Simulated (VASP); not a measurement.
Computed with PBE GGA, VASP's PBE PAW potentials (set 64) (plane waves; VASP).

VASP ran on this input.

### INCAR
```
SYSTEM = EuO
PREC = Accurate
ENCUT = 520
EDIFF = 1E-6
NELM = 100
ALGO = Normal
LREAL = .FALSE.
LASPH = .TRUE.
ISMEAR = 0
SIGMA = 0.05
GGA = PE
LMAXMIX = 6
LWAVE = .FALSE.
LCHARG = .FALSE.
ISIF = 2
ISYM = -1
```

### KPOINTS
```
K-points
0
gamma
  8 8 8
```

File POSCAR:
```
EuO
1
    0.0000000000     2.5700000000     2.5700000000
    2.5700000000     0.0000000000     2.5700000000
    2.5700000000     2.5700000000     0.0000000000
Eu O
1 1
Direct
  0.0000000000   0.0000000000   0.0000000000
  0.5000000000   0.5000000000   0.5000000000
```

POTCAR, in this order: Eu_2 O (PBE.64 set). Program: vasp_std.

The run wrote:

**OSZICAR**
```
       N       E                     dE             d eps       ncg     rms          rms(c)
DAV:   1     0.950458620179E+02    0.95046E+02   -0.62228E+03 11704   0.120E+03
DAV:   2    -0.539621209126E+01   -0.10044E+03   -0.94389E+02 17322   0.325E+02
DAV:   3    -0.148997418249E+02   -0.95035E+01   -0.92510E+01 17785   0.979E+01
DAV:   4    -0.150561420891E+02   -0.15640E+00   -0.15601E+00 18177   0.109E+01
DAV:   5    -0.150575515730E+02   -0.14095E-02   -0.14087E-02 16664   0.807E-01    0.137E+01
DAV:   6    -0.132533835085E+02    0.18042E+01   -0.13899E+01 18128   0.286E+01    0.141E+01
DAV:   7    -0.131251593103E+02    0.12822E+00   -0.72011E-01 17763   0.759E+00    0.834E+00
DAV:   8    -0.131325283493E+02   -0.73690E-02   -0.83866E-02 17676   0.398E+00    0.668E-01
DAV:   9    -0.131321330568E+02    0.39529E-03   -0.28537E-03 14845   0.578E-01    0.104E-01
DAV:  10    -0.131326427399E+02   -0.50968E-03   -0.65805E-04 17059   0.291E-01    0.910E-02
DAV:  11    -0.131326692605E+02   -0.26521E-04   -0.69381E-05 18139   0.107E-01    0.276E-02
DAV:  12    -0.131326746956E+02   -0.54352E-05   -0.10263E-05 12808   0.292E-02    0.237E-03
DAV:  13    -0.131326747976E+02   -0.10194E-06   -0.15788E-07  9918   0.513E-03
   1 F= -.13132675E+02 E0= -.13132675E+02  d E =-.551256E-12
```

File OUTCAR:
```
------------------------ aborting loop because EDIFF is reached ----------------------------------------
  FORCE on cell =-STRESS in cart. coord.  units (eV):
  Direction    XX          YY          ZZ          XY          YZ          ZX
  --------------------------------------------------------------------------------------
  Total       -1.8162091     -1.8162132     -1.8162088      0.0000028      0.0000041      0.0000047
  in kB      -85.7130710    -85.7132652    -85.7130566      0.0001336      0.0001915      0.0002222
  external PRESSURE =     -85.7131309 kB  Pullay stress =       0.0000000 kB
  volume of cell :       33.95
      direct lattice vectors                 reciprocal lattice vectors
     0.000000000  2.570000000  2.570000000    -0.194552529  0.194552529  0.194552529
     2.570000000  0.000000000  2.570000000     0.194552529 -0.194552529  0.194552529
     2.570000000  2.570000000  0.000000000     0.194552529  0.194552529 -0.194552529
  FREE ENERGIE OF THE ION-ELECTRON SYSTEM (eV)
  ---------------------------------------------------
  free  energy   TOTEN  =       -13.1326747976 eV

  energy  without entropy=      -13.1326747976  energy(sigma->0) =      -13.13267480
```
(Selected blocks of OUTCAR.)

The 4f electrons are frozen in the core of the lanthanide potential, so 4f levels, which can set the real gap, and their magnetism are missing.

The compound is EuO in the rock salt structure. The cell was not relaxed at this level. The run is one of a series of settings (ISYM = -1 against the base run), some of them coarse on purpose.
